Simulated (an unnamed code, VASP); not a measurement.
# Na15In11O24 (partly crystallised 42In2O3-58Na2O (mol %)): VASP beside the unnamed code, part 2 of 2

Aim: how closely do two programs agree when they are given the same cell, functional and k mesh? Of the first pair: The structure shown is the start of the unnamed-code relaxation below; VASP solves that cell, so the two are compared at the walk's first step.

VASP 6.6.1 and the unnamed code.

So far. Step 3 (VASP: single point, LDA, start cell, pair 1): The run ends at a pressure of -2.68 GPa, with forces up to 1.2 eV/Å.

### Step 4. Side by side

Known differences besides the potentials themselves: the two LDA forms differ slightly; the data sets hold 844 valence electrons in the unnamed code (on its default PAW (the set named soft_2) files) and 784 in VASP; the cutoff is 420 eV in the unnamed code and 520 eV in VASP (PREC = Accurate, projectors in real space); VASP's log shows a relativistic correction to its local exchange, the unnamed code's none. Total energies have different zeros and are not compared.

Forces on 10 of the 100 atoms, those with the largest forces and the largest differences (eV/Å; atoms numbered as in POSCAR):

| atom | unnamed code x, y, z | VASP x, y, z |
| --- | --- | --- |
| In16 | 0.180, -0.177, -0.007 | 0.240, -0.158, 0.007 |
| Na24 | -0.578, -0.409, -0.527 | -0.571, -0.404, -0.522 |
| Na26 | -0.099, 0.902, 0.577 | -0.100, 0.894, 0.569 |
| Na33 | 0.592, 0.160, -0.912 | 0.589, 0.154, -0.905 |
| Na41 | 0.309, -0.548, -0.914 | 0.304, -0.541, -0.909 |
| O55 | -0.227, 0.219, 0.369 | -0.269, 0.169, 0.403 |
| O67 | 0.081, -0.517, -0.497 | 0.093, -0.572, -0.519 |
| O75 | 0.547, -0.184, -0.732 | 0.566, -0.215, -0.765 |
| O80 | 0.076, 0.103, -1.128 | 0.070, 0.104, -1.166 |
| O83 | 0.143, -0.784, -0.445 | 0.160, -0.820, -0.471 |

The forces differ by 18 meV/Å r.m.s., which is 5.3 % of the r.m.s. force of 0.337 eV/Å (both taken over all components).

### Step 5. The unnamed code: relaxation, LDA

This run makes the geometry at which the two programs are then compared. The cell compared in this pair holds 1200.54 Å³, against 1288.79 Å³ for the pair before.

The structure compared here is the end of the unnamed-code relaxation.

This is the run of step 2 again, met here at its other cell.

### Step 6. VASP: single point, LDA, relaxed cell, pair 2

The same cell, functional (in two slightly different forms), mesh and smearing now go to VASP, with its own data sets.

Contents of INCAR:

```
SYSTEM = Na15In11O24
PREC = Accurate
ENCUT = 600
EDIFF = 1E-06
NELM = 120
ISMEAR = 0
SIGMA = 0.05
LREAL = Auto
ALGO = Normal
GGA = CA
NBANDS = 464
LORBIT = 11
LWAVE = .FALSE.
LCHARG = .FALSE.
ISIF = 2
LASPH = .TRUE.
GGA_COMPAT = .FALSE.
EFERMI = MIDGAP
NCORE = 2
```

Contents of POSCAR:

```
Na15In11O24
1.0
   11.1084950000     -0.4449890000      0.8970800000
   -0.4449890000     10.6142520000      0.4460850000
    0.8970800000      0.4460850000     10.2934470000
In Na O
22 30 48
Direct
    0.3232600000      0.3300200000      0.0863900000
    0.6674600000      0.4638900000      0.6013000000
    0.9179100000      0.7771500000      0.3136300000
    0.3886100000      0.4092000000      0.7626700000
    0.8620700000      0.0602700000      0.2144400000
    0.9994100000      0.2411900000      0.5464500000
    0.3611200000      0.0484200000      0.2114500000
    0.2205300000      0.5368700000      0.2875600000
    0.1446100000      0.0885800000      0.0510900000
    0.4037700000      0.7724700000      0.3287200000
    0.5474700000      0.2872100000      0.2600200000
    0.1221900000      0.7348600000      0.4941100000
    0.6835800000      0.8090900000      0.1573500000
    0.7357800000      0.5234100000      0.2853000000
    0.8965200000      0.4275400000      0.7538200000
    0.7769600000      0.0253700000      0.8624400000
    0.3633800000      0.7004700000      0.6491700000
    0.5892900000      0.0082900000      0.3818200000
    0.0363100000      0.3084900000      0.2444700000
    0.2057800000      0.1788200000      0.7222900000
    0.5008400000      0.5661500000      0.1271600000
    0.2481000000      0.8929600000      0.8451600000
    0.6123800000      0.3486700000      0.9265300000
    0.6230700000      0.7255600000      0.4684300000
    0.1755500000      0.4643300000      0.6021300000
    0.9702700000      0.8672200000      0.0060700000
    0.0074400000      0.5817000000      0.1027200000
    0.9475200000      0.5039600000      0.4425700000
    0.9010900000      0.6976200000      0.8171100000
    0.5077200000      0.9611700000      0.6853500000
[... 64 atom lines left out ...]
    0.6136200000      0.3847000000      0.4199600000
    0.5670800000      0.6578000000      0.2864900000
    0.0970000000      0.0334600000      0.8702600000
    0.4708300000      0.2099500000      0.0967900000
    0.7775900000      0.6084300000      0.4511900000
    0.6484900000      0.4396000000      0.1344000000
```

Contents of KPOINTS:

```
Automatic mesh
0
Gamma
1 1 1
0 0 0
```

PAW data sets: In_d, Na_pv and O (LDA family, release 64).

The run is started by

```console
mpirun -np 8 vasp_gam
```

Numbers of over 12 decimals in the logs are rounded to 6 here.

The log of the run:

```text
[... set-up lines as in an earlier step ...]
 entering main loop
       N       E                     dE             d eps       ncg     rms          rms(c)
DAV:   1     0.194154649998E+05    0.19415E+05   -0.38204E+05   928   0.299E+03
DAV:   2     0.512609700865E+04   -0.14289E+05   -0.13780E+05   928   0.939E+02
DAV:   3     0.376160509268E+03   -0.47499E+04   -0.44737E+04   928   0.402E+02
DAV:   4    -0.583490075719E+03   -0.95965E+03   -0.93143E+03  1216   0.172E+02
[...]
DAV:  17    -0.548932767628E+03    0.27265E-05   -0.71813E-05  1280   0.323E-02    0.265E-02
DAV:  18    -0.548932766627E+03    0.10007E-05   -0.12375E-05  1280   0.224E-02    0.115E-02
DAV:  19    -0.548932766226E+03    0.40168E-06   -0.87413E-06  1152   0.115E-02
   1 F= -.54893277E+03 E0= -.54893277E+03  d E =-.962304E-74
```

Parts of OUTCAR (step 6):

```text
  FREE ENERGIE OF THE ION-ELECTRON SYSTEM (eV)
  ---------------------------------------------------
  free  energy   TOTEN  =      -548.9327662258 eV

  energy  without entropy=     -548.9327662258  energy(sigma->0) =     -548.93276623
```

The run ends at a pressure of 0.33 GPa, with forces up to 0.063 eV/Å.

### Step 7. Differences

What differs besides the data sets and the points named for the pairs above, as far as they apply: the data sets hold 844 valence electrons in the unnamed code (on its default PAW (the set named soft_2) files) and 784 in VASP; the cutoff is 420 eV in the unnamed code and 600 eV in VASP (PREC = Accurate, projectors in real space). Total energies have different zeros and are not compared.

The two programs side by side:

```
              quantity  unnamed  VASP  difference
        pressure (GPa)    0.00   0.33       -0.33
gap on the k mesh (eV)   1.302  1.294      +0.008
```

The largest component of a force difference here is 62 meV/Å. A gap on the mesh is an upper bound, since the band edges may lie between its points.

### Step 8. What came out

| Quantity | Value |
| --- | --- |
| r.m.s. force difference (single point, LDA, start cell, pair 1) | 5.3 % of the r.m.s. force |
| r.m.s. force difference (single point, LDA, relaxed cell, pair 2) | 17 meV/Å |

**Reading.** The r.m.s. force difference is 5.3 % of the r.m.s. force (single point, LDA, start cell, pair 1), beyond the 3 % picked in this series as the mark of a large difference. The data sets hold unlike numbers of valence electrons (844 in the unnamed code and 784 in VASP), so part of the differences may come from the potentials. What causes the difference of the single point, LDA, start cell, pair 1 pair stays open here. What causes the difference of the single point, LDA, relaxed cell, pair 2 pair stays open here. How closely two codes agree says nothing of how well the functional describes the real material.

[Lines on the potential files, build, host, timing and source positions are cut from VASP's logs without a mark.]

[Logs are printed without paths, hosts, clocks, repeated set-up lines and the standing remarks that a program may print on its own settings, such as how far it seeks lower states.]

[Hosts, paths, dates, database ids (printed as entryN), source tags and the programs' standing remarks are cut or masked in the printed files.]

[VASP runs that did not converge can be left out without a line of their own.]
